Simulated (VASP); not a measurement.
# CaMg5 (F-43m) in VASP: single point with PBE

Aim: the single point of CaMg5 with PBE.

Program: VASP 6.6.1. These are calculated values, not measurements. Logs are shortened: lines on timing, memory, paths and dates and some standing lists are left out, and cuts for length are marked.

## 1. The cell of the first run

It takes space group F-43m (No. 216, cubic). The conventional cell has a = 7.396 Å, b = 7.396 Å, c = 7.396 Å, α = 90.00°, β = 90.00°, γ = 90.00°. Mg (site symmetry -43m) has 12 Mg at 3.07 Å and 4 Ca at 3.20 Å within 4.0 Å. Mg (site symmetry 3m) has 9 Mg at 2.62 to 3.07 Å and 3 Ca at 3.07 Å within 3.4 Å. Ca (site symmetry -43m) has 16 Mg at 3.07 to 3.20 Å within 4.0 Å.

## 2. Single point, PBE

Contents of POSCAR:

```
CaMg5
1.0
    0.0000000000      3.6981920000      3.6981920000
    3.6981920000      0.0000000000      3.6981920000
    3.6981920000      3.6981920000      0.0000000000
Mg Ca
5 1
Direct
    0.2500000000      0.2500000000      0.2500000000
    0.6250000000      0.6250000000      0.6250000000
    0.1250000000      0.6250000000      0.6250000000
    0.6250000000      0.6250000000      0.1250000000
    0.6250000000      0.1250000000      0.6250000000
    0.0000000000      0.0000000000      0.0000000000
```

Contents of INCAR.step1:

```
SYSTEM = CaMg5
  PREC = Accurate
  ENCUT = 520
  EDIFF = 1E-6
  ISMEAR = -1
  SIGMA = 0.1
  LREAL = .FALSE.
  LASPH = .TRUE.
  NELM = 120
  ALGO = Normal
  ISIF = 2
  LWAVE = .FALSE.
  LCHARG = .TRUE.
  GGA = PE
  NBANDS = 19
  GGA_COMPAT = .FALSE.
  NEDOS = 2001
  LORBIT = 11
```

Contents of KPOINTS.step1:

```
Automatic mesh
0
G
  8 8 8
  0 0 0
```

Contents of INCAR.step2:

```
SYSTEM = CaMg5
  PREC = Accurate
  ENCUT = 520
  EDIFF = 1E-6
  ISMEAR = -5
  SIGMA = 0.1
  LREAL = .FALSE.
  LASPH = .TRUE.
  NELM = 120
  ALGO = Normal
  ISIF = 2
  LWAVE = .FALSE.
  LCHARG = .FALSE.
  GGA = PE
  LORBIT = 11
  NEDOS = 2001
  ICHARG = 11
  GGA_COMPAT = .FALSE.
```

Contents of KPOINTS.step2:

```
Automatic mesh
0
G
  12 12 12
  0 0 0
```

Potentials or basis: VASP PAW PBE potentials, release 64 (Mg, Ca_sv).

The run is started by

```sh
$ cat potpaw_PBE.64/Mg/POTCAR potpaw_PBE.64/Ca_sv/POTCAR > POTCAR
$ cp INCAR.step1 INCAR
$ cp KPOINTS.step1 KPOINTS
$ mpirun -np 1 vasp_std > vasp.out
$ cp INCAR.step2 INCAR
$ cp KPOINTS.step2 KPOINTS
$ mpirun -np 1 vasp_std > vasp.out
```

OUTCAR:

```text
SYSTEM = CaMg5
   PREC = Accurate
   ENCUT = 520
   EDIFF = 1E-6
   ISMEAR = -5
   LREAL = .FALSE.
   LASPH = .TRUE.
   NELM = 120
   ISIF = 2
   GGA = PE
   LORBIT = 11
   ICHARG = 11

 ion  position               nearest neighbor table
   1  0.250  0.250  0.250-   3 3.07   5 3.07   4 3.07   2 3.07   3 3.07   5 3.07   3 3.07   4 3.07
                             4 3.07   5 3.07   2 3.07   2 3.07   6 3.20   6 3.20   6 3.20   6 3.20
   2  0.625  0.625  0.625-   3 2.62   4 2.62   5 2.62   4 2.62   5 2.62   3 2.62   1 3.07   6 3.07
                             1 3.07   6 3.07   1 3.07   6 3.07
   3  0.125  0.625  0.625-   2 2.62   4 2.62   5 2.62   2 2.62   4 2.62   5 2.62   6 3.07   1 3.07
                             6 3.07   1 3.07   6 3.07   1 3.07
   4  0.625  0.625  0.125-   2 2.62   2 2.62   3 2.62   5 2.62   5 2.62   3 2.62   1 3.07   1 3.07
                             6 3.07   6 3.07   1 3.07   6 3.07
   5  0.625  0.125  0.625-   2 2.62   4 2.62   2 2.62   3 2.62   4 2.62   3 2.62   6 3.07   1 3.07
                             1 3.07   6 3.07   1 3.07   6 3.07
   6  0.000  0.000  0.000-   3 3.07   5 3.07   3 3.07   4 3.07   2 3.07   3 3.07   5 3.07   4 3.07
                             4 3.07   5 3.07   2 3.07   2 3.07   1 3.20   1 3.20   1 3.20   1 3.20

  LATTYP: Found a face centered cubic cell.
 ALAT       =     7.3963840000

  Lattice vectors:

 A1 = (   0.0000000000,   3.6981920000,   3.6981920000)
 A2 = (   3.6981920000,   0.0000000000,   3.6981920000)
 A3 = (   3.6981920000,   3.6981920000,   0.0000000000)

Analysis of symmetry for initial positions (statically):
=====================================================================
 Subroutine PRICEL returns:
 Original cell was already a primitive cell.

 Routine SETGRP: Setting up the symmetry group for a
 face centered cubic supercell.

 Subroutine GETGRP returns: Found 24 space group operations
 (whereof 24 operations were pure point group operations)
 out of a pool of 48 trial point group operations.

The static configuration has the point symmetry T_d .

Analysis of symmetry for dynamics (positions and initial velocities):
=====================================================================
 Subroutine PRICEL returns:
 Original cell was already a primitive cell.

 Routine SETGRP: Setting up the symmetry group for a
 face centered cubic supercell.

 Subroutine GETGRP returns: Found 24 space group operations
 (whereof 24 operations were pure point group operations)
 out of a pool of 48 trial point group operations.

The dynamic configuration has the point symmetry T_d .

 Subroutine INISYM returns: Found 24 space group operations
 (whereof 24 operations are pure point group operations),
 and found     1 'primitive' translations

----------------------------------------------------------------------------------------

                                     Primitive cell

  volume of cell :     101.1576

  direct lattice vectors                    reciprocal lattice vectors
     0.000000000  3.698192000  3.698192000    -0.135201201  0.135201201  0.135201201
     3.698192000  0.000000000  3.698192000     0.135201201 -0.135201201  0.135201201
     3.698192000  3.698192000  0.000000000     0.135201201  0.135201201 -0.135201201

  length of vectors
     5.230033283  5.230033283  5.230033283     0.234175349  0.234175349  0.234175349

  position of ions in fractional coordinates (direct lattice)
     0.250000000  0.250000000  0.250000000
     0.625000000  0.625000000  0.625000000
     0.125000000  0.625000000  0.625000000
     0.625000000  0.625000000  0.125000000
     0.625000000  0.125000000  0.625000000
     0.000000000  0.000000000  0.000000000

  ion indices of the primitive-cell ions
   primitive index   ion index
                 1           1
                 2           2
                 3           3
                 4           4
                 5           5
                 6           6

----------------------------------------------------------------------------------------

 KPOINTS: Automatic mesh

Automatic generation of k-mesh.
 Grid dimensions read from file:
 generate k-points for:   12   12   12

 Generating k-lattice:

  Cartesian coordinates                     Fractional coordinates (reciprocal lattice)
    -0.011266767  0.011266767  0.011266767     0.083333333  0.000000000  0.000000000
     0.011266767 -0.011266767  0.011266767     0.000000000  0.083333333  0.000000000
     0.011266767  0.011266767 -0.011266767     0.000000000  0.000000000  0.083333333

  Length of vectors
     0.019514612  0.019514612  0.019514612

  Shift w.r.t. Gamma in fractional coordinates (k-lattice)
     0.000000000  0.000000000  0.000000000

 TETIRR: Found    247 inequivalent tetrahedra from    10368

 Subroutine IBZKPT returns following result:
 ===========================================

 Found     72 irreducible k-points:

 Following reciprocal coordinates:
            Coordinates               Weight
  0.000000  0.000000  0.000000      1.000000
  0.083333  0.000000  0.000000      8.000000
  0.166667  0.000000  0.000000      8.000000
  0.250000  0.000000  0.000000      8.000000
  0.333333  0.000000  0.000000      8.000000
  0.416667  0.000000  0.000000      8.000000
[... 16 lines left out ...]
  0.500000  0.166667  0.000000     24.000000
 -0.416667  0.166667  0.000000     24.000000
 [... further k-points ...]
   k-points           NKPTS =     72   k-points in BZ     NKDIM =     72   number of bands    NBANDS=     14
   number of dos      NEDOS =   2001   number of ions     NIONS =      6
   total plane-waves  NPLWV =  64000
   dimension x,y,z NGX =    40 NGY =   40 NGZ =   40
   dimension x,y,z NGXF=    80 NGYF=   80 NGZF=   80
   ions per type =               5   1
   NGX,Y,Z   is equivalent  to a cutoff of  12.71, 12.71, 12.71 a.u.
   NGXF,Y,Z  is equivalent  to a cutoff of  25.43, 25.43, 25.43 a.u.
 SYSTEM =  CaMg5
   PREC   = accura    normal or accurate (medium, high low for compatibility)
   ISTART =      0    job   : 0-new  1-cont  2-samecut
   ICHARG =     11    charge: 1-file 2-atom 10-const
   ISPIN  =      1    spin polarized calculation?
   LNONCOLLINEAR =      F non collinear calculations
   LSORBIT =      F    spin-orbit coupling
   LASPH  =      T    aspherical Exc in radial PAW
   ENCUT  =  520.0 eV  38.22 Ry    6.18 a.u.   9.72  9.72  9.72*2*pi/ulx,y,z
   NELM   =    120;   NELMIN=  2; NELMDL=  0     # of ELM steps
   EDIFF  = 0.1E-05   stopping-criterion for ELM
   LREAL  =      F    real-space projection
   EDIFFG = 0.1E-04   stopping-criterion for IOM
   NSW    =      0    number of steps for IOM
   IBRION =     -1    ionic relax: 0-MD 1-quasi-New 2-CG
   NFREE  =      0    steps in history (QN), initial steepest desc. (CG)
   ISIF   =      2    stress and relaxation
   ISYM   =      2    0-nonsym 1-usesym 2-fastsym
   POTIM  = 0.5000    time-step for ionic-motion
   TEBEG  =    0.0;   TEEND  =   0.0 temperature during run
   PSTRESS=    0.0 pullay stress
   NELECT =      20.0000    total number of electrons
   NUPDOWN=      -1.0000    fix difference up-down
   EMIN   =  10.00;   EMAX   =-10.00  energy-range for DOS
   EFERMI =   0.00;   METHOD = LEGACY
   ISMEAR =    -5;   SIGMA  =   0.10  broadening in eV -4-tet -1-fermi 0-gaus
   EFERMI_NEDOS =   21; number of points for ismear=-14 and -15
   IALGO  =     38    algorithm
   IMIX   =      4    mixing-type and parameters
     AMIX     =   0.40;   BMIX     =  1.00
     AMIX_MAG =   1.60;   BMIX_MAG =  1.00
  volume/ion in A,a.u.               =      16.86       113.77
  Fermi-wavevector in a.u.,A,eV,Ry     =   0.953715  1.802260 12.375488  0.909573
  Thomas-Fermi vector in A             =   2.082396
   LORBIT       =     11    0 simple, 1 ext, 2 COOP (PROOUT), +10 PAW based schemes
   GGA     = PE    functional components
   LHFCALC =     F    Hartree Fock is set to
   AEXX    =    0.0000 exact exchange contribution
   IVDW    =     0    specifies the selected vdW correction
   LEPSILON=     F    determine dielectric tensor
   LRPA    =     F    only Hartree local field effects (RPA)
 non-spin polarized calculation
 Fermi weights with tetrahedron method with Bloechl corrections
  energy-cutoff  :      520.00
  volume of cell :      101.16
 maximum number of plane-waves:      2764

 number of electron      19.9999999 magnetization

 Free energy of the ion-electron system (eV)
  ---------------------------------------------------
  ext. energy  EPLUGINS =         0.00000000
  ---------------------------------------------------
  free energy    TOTEN  =        -5.80738375 eV

  energy without entropy =       -5.80738375  energy(sigma->0) =       -5.80738375

 E-fermi :   4.9145     XC(G=0):  -9.7878

 val. band max:        4.9324784381   @ k =  -0.4167   0.3333   0.0833
 cond. band min:       4.8723308924   @ k =  -0.3333   0.1667   0.0000
 fundamental gap:     -0.0601475457
 Fermi energy:         4.9144561932

 k-point     1 :       0.0000    0.0000    0.0000
  band No.  band energies     occupation
      1     -35.6524      2.00000
      2     -16.8011      2.00000
      3     -16.8011      2.00000
      4     -16.8011      2.00000
      5      -3.1109      2.00000
      6       3.5229      2.00000
      7       3.5332      2.00000
      8       3.5332      2.00000
      9       3.5332      2.00000
     10       5.2638     -0.14961
     11       5.2638      0.00000
     12       5.3401      0.00000
     13       5.3401      0.00000
     14       5.3401      0.00000
[... 375 lines left out ...]
 k-point    24 :      -0.4167    0.1667    0.0000
  band No.  band energies     occupation
      1     -35.6520      2.00000
      2     -16.8127      2.00000
      3     -16.8049      2.00000
      4     -16.8031      2.00000
      5      -1.1816      2.00000
      6      -0.4675      2.00000
      7       1.7230      2.00000
      8       3.0249      2.00000
      9       3.4125      2.00000
     10       4.8802      1.75374
     11       4.8952      0.51070
     12       6.1233      0.00000
     13       6.3619      0.00000
     14       6.4160      0.00000

 [... further k-points ...]
[... 5 lines left out ...]
  --------------------------------------------------------------------------------------
  -------------------------------------------------------------------------------------
  Total       19.8624976     19.8624976     19.8624976     -0.0000000      0.0000000      0.0000000
  in kB      314.5908458    314.5908458    314.5908458     -0.0000000      0.0000000      0.0000000
  external PRESSURE =     314.5908458 kB  Pullay stress =       0.0000000 kB

 VOLUME and BASIS-vectors are now :
 -----------------------------------------------------------------------------
  energy-cutoff  :      520.00
  volume of cell :      101.16
      direct lattice vectors                 reciprocal lattice vectors
     0.000000000  3.698192000  3.698192000    -0.135201201  0.135201201  0.135201201
     3.698192000  0.000000000  3.698192000     0.135201201 -0.135201201  0.135201201
     3.698192000  3.698192000  0.000000000     0.135201201  0.135201201 -0.135201201

 POSITION                                       TOTAL-FORCE (eV/Angst)
 -----------------------------------------------------------------------------------
      1.84910      1.84910      1.84910         0.000000     -0.000000     -0.000000
      4.62274      4.62274      4.62274        -0.077562     -0.077562     -0.077562
      4.62274      2.77364      2.77364        -0.077562      0.077562      0.077562
      2.77364      2.77364      4.62274         0.077562      0.077562     -0.077562
      2.77364      4.62274      2.77364         0.077562     -0.077562      0.077562
      0.00000      0.00000      0.00000         0.000000     -0.000000     -0.000000
 -----------------------------------------------------------------------------------
    total drift:                               -0.000000     -0.000000      0.000000

  FREE ENERGIE OF THE ION-ELECTRON SYSTEM (eV)
  ---------------------------------------------------
  free  energy   TOTEN  =        -5.8073837492 eV

  energy  without entropy=       -5.8073837492  energy(sigma->0) =       -5.80738375

 total charge

# of ion       s       p       d       tot
------------------------------------------
    1        0.211   0.175   0.019   0.406
    2        0.271   0.230   0.023   0.524
    3        0.271   0.230   0.023   0.524
    4        0.271   0.230   0.023   0.524
    5        0.271   0.230   0.023   0.524
    6        2.089   5.863   0.378   8.330
--------------------------------------------------
tot          3.383   6.957   0.491  10.831
```

It took 1.8 min on 1 thread of Intel Xeon (Emerald Rapids), shared host; peak memory 0.3 GiB.

What came out:

| Item | Value |
| --- | --- |
| Valence electrons inside the program's atomic spheres | Mg 0.41, 0.52 (each value once); Ca 8.33 |
